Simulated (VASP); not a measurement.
Write the native input for VASP 6.6.1 that does the following.

```yaml
Task: single point
Functional: r2SCAN
Potentials_or_basis: VASP PAW PBE potentials, release 64 (Sr_sv, H, C)
Cutoff: 520 eV
k_mesh: 5 × 5 × 3, shifted
Occupations: methfessel-paxton, width 0.1548 eV
Spin: no spin polarisation
Dipole_correction: no
Further_INCAR_settings: ALGO = Normal; EDIFF = 1e-06
```

The system is SrHC.

```
CELL_PARAMETERS angstrom
3.67457 0.00111 0.00140
0.00111 3.59942 0.02322
0.00270 0.04489 7.07327
ATOMIC_POSITIONS crystal
Sr 0.99575 0.50304 0.19864
Sr 0.49002 0.00073 0.80091
H 0.00924 0.99115 0.99311
H 0.49937 0.49688 0.00542
C 0.00163 0.50188 0.70039
C 0.50287 0.00950 0.29855
```

The cell was built by a generator and needn't be a form met in nature.

The input as run:

POSCAR

```
SrHC
1.0
    3.6745676000      0.0011094900      0.0013987400
    0.0011094900      3.5994247600      0.0232193700
    0.0027044400      0.0448882800      7.0732689200
Sr H C
2 2 2
Direct
    0.9957480000      0.5030350000      0.1986410000
    0.4900210000      0.0007340000      0.8009060000
    0.0092370000      0.9911530000      0.9931050000
    0.4993740000      0.4968830000      0.0054190000
    0.0016300000      0.5018810000      0.7003870000
    0.5028670000      0.0094980000      0.2985540000
```

INCAR.step1

```
  PREC = Accurate
  ENCUT = 520
  ISMEAR = -5
  SIGMA = 0.1548
  LREAL = False
  LASPH = True
  NELM = 100
  GGA = PE
  ALGO = Normal
  EDIFF = 1E-4
  LWAVE = True
  LCHARG = False
```

INCAR.step2

```
  PREC = Accurate
  ENCUT = 520
  EDIFF = 1E-6
  ISMEAR = 1
  SIGMA = 0.1548
  LREAL = False
  LASPH = True
  NELM = 100
  ALGO = Normal
  ISIF = 2
  LWAVE = False
  LCHARG = False
  METAGGA = R2SCAN
  LMIXTAU = True
  LORBIT = 11
  ISTART = 1
```

KPOINTS

```
Automatic mesh
0
Gamma
  5 5 3
  0.5 0.5 0
```

Potentials or basis: VASP PAW PBE potentials, release 64 (Sr_sv, H, C).

Launch:

```sh
$ cat potpaw_PBE.64/Sr_sv/POTCAR potpaw_PBE.64/H/POTCAR potpaw_PBE.64/C/POTCAR > POTCAR
$ cp INCAR.step1 INCAR
$ mpirun -np 1 vasp_std > vasp.out
$ cp INCAR.step2 INCAR
$ mpirun -np 1 vasp_std > vasp.out
```

Results of the run:

```json
{
 "Pressure": "7.0 GPa",
 "Largest force": "1.457 eV/Å",
 "Band gap on the k mesh": "none (metal or under the smearing width)",
 "Valence electrons inside the program's atomic spheres": "Sr 8.24; H 0.56; C 2.11"
}
```

Caveat: the PAW data sets were made with another functional, which shifts forces and pressure a little; tetrahedron occupations give inexact forces and stress in metals.

It took 5.5 min on 1 thread of Intel(R) Xeon(R) Platinum 8375C CPU @ 2.90GHz (Ice Lake) (shared host), peak memory 0.25 GiB.
